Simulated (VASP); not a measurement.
These are r2SCAN+rVV10, VASP's PBE PAW potentials (set 64) (plane waves; VASP 6.6.1) values and carry that method's errors.

Input for VASP

INCAR:
```
SIGMA=0.05
EDIFF=1E-7   ! SCF stop (eV)
CPARAM=0.0093
ISIF=2   ! forces and stress, cell fixed
LUSE_VDW=.TRUE.
BPARAM=11.95
LCHARG=.FALSE.
ISMEAR=0
LREAL=.FALSE.
ENCUT=520   ! plane-wave cut-off (eV)
LASPH=.TRUE.   ! aspherical one-centre terms
ALGO=Normal   ! blocked Davidson
LMIXTAU=.TRUE.
NELM=100   ! most electronic steps
PREC=Accurate
SYSTEM=PbTe
LMAXMIX=4   ! l cut-off of mixed one-centre charges
LWAVE=.FALSE.
METAGGA=R2SCAN
```

### POSCAR
```
PbTe
1
    0.0000000000     3.1828284924     3.1828284924
    3.1828284924     0.0000000000     3.1828284924
    3.1828284924     3.1828284924     0.0000000000
Te Pb
1 1
Direct
  0.5000000000   0.5000000000   0.5000000000
  0.0000000000   0.0000000000   0.0000000000
```

KPOINTS:
```
Automatic mesh
0
Gamma
7 7 7
0 0 0
```

POTCAR, in this order: Te Pb_d (PBE.64 set). Program: vasp_std.

Q: What does the run give for the energy per atom (σ→0), pressure?

A: 
* **energy per atom (σ→0)**: -41.052 eV/atom
* **pressure**: 3.16 GPa

File OSZICAR:
```
...
DAV:  14    -0.821031679652E+02    0.28558E-03   -0.58493E-03   560   0.905E-01    0.243E-01
DAV:  15    -0.821042539833E+02   -0.10860E-02   -0.22586E-03   572   0.575E-01    0.101E-02
DAV:  16    -0.821042539561E+02    0.27258E-07   -0.54047E-05   662   0.607E-02    0.546E-03
DAV:  17    -0.821042667251E+02   -0.12769E-04   -0.13453E-05   572   0.481E-02    0.393E-03
DAV:  18    -0.821042666842E+02    0.40842E-07   -0.11579E-06   668   0.915E-03    0.217E-03
DAV:  19    -0.821042664567E+02    0.22753E-06   -0.32661E-07   590   0.642E-03    0.829E-04
DAV:  20    -0.821042664854E+02   -0.28710E-07   -0.14714E-07   412   0.467E-03
   1 F= -.82104266E+02 E0= -.82104266E+02  d E =-.149379E-10
```

The compound is PbTe in the rock salt structure. This cell is one point of a volume scan, at 0.94 of the reference volume.
